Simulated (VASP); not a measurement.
These are PBE GGA, VASP's PBE PAW potentials (set 64) (plane waves; VASP) values and carry that method's errors.

Input for VASP

### POSCAR
```
Au
1
    0.0000000000     2.0776498161     2.0776498161
    2.0776498161     0.0000000000     2.0776498161
    2.0776498161     2.0776498161    -0.0000000000
Au
1
Direct
  0.0000000000   0.0000000000   0.0000000000
```

INCAR:
```
ALGO  =  Normal
EDIFF  =  1E-6
EDIFFG  =  -0.01
ENCUT  =  480
GGA  =  PE
IBRION  =  2
ISIF  =  3
ISMEAR  =  1
LASPH  =  .TRUE.
LCHARG  =  .FALSE.
LMAXMIX  =  6
LREAL  =  .FALSE.
LWAVE  =  .FALSE.
NELM  =  100
NSW  =  60
PREC  =  Accurate
SIGMA  =  0.1
SYSTEM  =  Au
```

KPOINTS:
```
Automatic mesh
0
gamma
 14 14 14
0 0 0
```

POTCAR, in this order: Au (PBE.64 set). Program: vasp_std.

The resulting files:

OSZICAR:
```
       N       E                     dE             d eps       ncg     rms          rms(c)
DAV:   1     0.373849941654E+02    0.37385E+02   -0.55762E+03  2176   0.101E+03
DAV:   2    -0.313910799032E+01   -0.40524E+02   -0.37582E+02  1949   0.184E+02
DAV:   3    -0.348028945378E+01   -0.34118E+00   -0.34084E+00  2324   0.175E+01
DAV:   4    -0.348118932586E+01   -0.89987E-03   -0.89986E-03  2097   0.923E-01
DAV:   5    -0.348119544624E+01   -0.61204E-05   -0.61192E-05  2127   0.724E-02    0.803E+00
DAV:   6    -0.323610262237E+01    0.24509E+00   -0.83310E-01  1916   0.884E+00    0.522E+00
DAV:   7    -0.321989102195E+01    0.16212E-01   -0.67624E-02  2012   0.250E+00    0.261E+00
DAV:   8    -0.321801444975E+01    0.18766E-02   -0.13980E-03  1994   0.386E-01    0.230E-01
DAV:   9    -0.321800164191E+01    0.12808E-04   -0.80372E-06  2056   0.313E-02    0.283E-02
DAV:  10    -0.321800774006E+01   -0.60981E-05   -0.32090E-06  2032   0.230E-02    0.406E-03
DAV:  11    -0.321800762691E+01    0.11316E-06   -0.51321E-08   973   0.224E-03
   1 F= -.32180076E+01 E0= -.32182165E+01  d E =-.321801E+01
```

File OUTCAR:
```
------------------------ aborting loop because EDIFF is reached ----------------------------------------
  FORCE on cell =-STRESS in cart. coord.  units (eV):
  Direction    XX          YY          ZZ          XY          YZ          ZX
  --------------------------------------------------------------------------------------
  Total       -0.0077371     -0.0077371     -0.0077371      0.0000000      0.0000000     -0.0000000
  in kB       -0.6911038     -0.6911038     -0.6911038      0.0000000      0.0000000     -0.0000000
  external PRESSURE =      -0.6911038 kB  Pullay stress =       0.0000000 kB
  volume of cell :       17.94
      direct lattice vectors                 reciprocal lattice vectors
     0.000000000  2.077649816  2.077649816    -0.240656532  0.240656532  0.240656532
     2.077649816  0.000000000  2.077649816     0.240656532 -0.240656532  0.240656532
     2.077649816  2.077649816  0.000000000     0.240656532  0.240656532 -0.240656532
 POSITION                                       TOTAL-FORCE (eV/Angst)
 -----------------------------------------------------------------------------------
      0.00000      0.00000      0.00000         0.000000      0.000000      0.000000
 -----------------------------------------------------------------------------------
    total drift:                               -0.000000     -0.000000      0.000000
  FREE ENERGIE OF THE ION-ELECTRON SYSTEM (eV)
  ---------------------------------------------------
  free  energy   TOTEN  =        -3.2180076269 eV

  energy  without entropy=       -3.2186342018  energy(sigma->0) =       -3.21821649

 reached required accuracy - stopping structural energy minimisation
```
(Selected blocks of OUTCAR.)

OUTCAR:
```
 val. band max:        8.4786847303   @ k =   0.5000   0.0714   0.0000

 cond. band min:       8.6271014625   @ k =   0.5000   0.3571   0.1429


 Fermi energy:         8.5475170685

 k-point     1 :       0.0000    0.0000    0.0000
  band No.  band energies     occupation
      1      -0.6830      2.00000
      2       4.2140      2.00000
      3       4.2140      2.00000
      4       4.2140      2.00000
      5       5.5972      2.00000
      6       5.5972      2.00000
      7      23.2229      0.00000
      8      26.9282      0.00000
      9      26.9282      0.00000

 k-point     2 :       0.0714    0.0000    0.0000
  band No.  band energies     occupation
      1      -0.5134      2.00000
      2       4.1625      2.00000
      3       4.2698      2.00000
      4       4.2698      2.00000
      5       5.5733      2.00000
      6       5.5733      2.00000
      7      23.4013      0.00000
      8      25.8254      0.00000
      9      27.1117      0.00000

 k-point     3 :       0.1429    0.0000    0.0000
  band No.  band energies     occupation
      1      -0.0274      2.00000
      2       4.0499      2.00000
      3       4.3992      2.00000
      4       4.3992      2.00000
      5       5.5437      2.00000
      6       5.5437      2.00000
      7      23.2442      0.00000
      8      24.2362      0.00000
      9      27.5914      0.00000

 k-point     4 :       0.2143    0.0000    0.0000
  band No.  band energies     occupation
      1       0.6795      2.00000
      2       4.0147      2.00000
      3       4.4822      2.00000
      4       4.4822      2.00000
      5       5.6322      2.00000
      6       5.6322      2.00000
      7      20.8470      0.00000
      8      24.3061      0.00000
      9      28.0418      0.00000

 k-point     5 :       0.2857    0.0000    0.0000
  band No.  band energies     occupation
      1       1.3572      2.00000
      2       4.3477      2.00000
      3       4.4317      2.00000
...
```

Unless said otherwise, spin-orbit coupling is left out, though it shifts the bands of the heavy elements here.

The system is Au in the fcc structure, a metal: the "val. band max" and "cond. band min" above are only the levels on this k-mesh next to the Fermi energy, and the space between them is no band gap. It was relaxed first, which changed the volume by +6 %. The start is the result of an earlier pass.
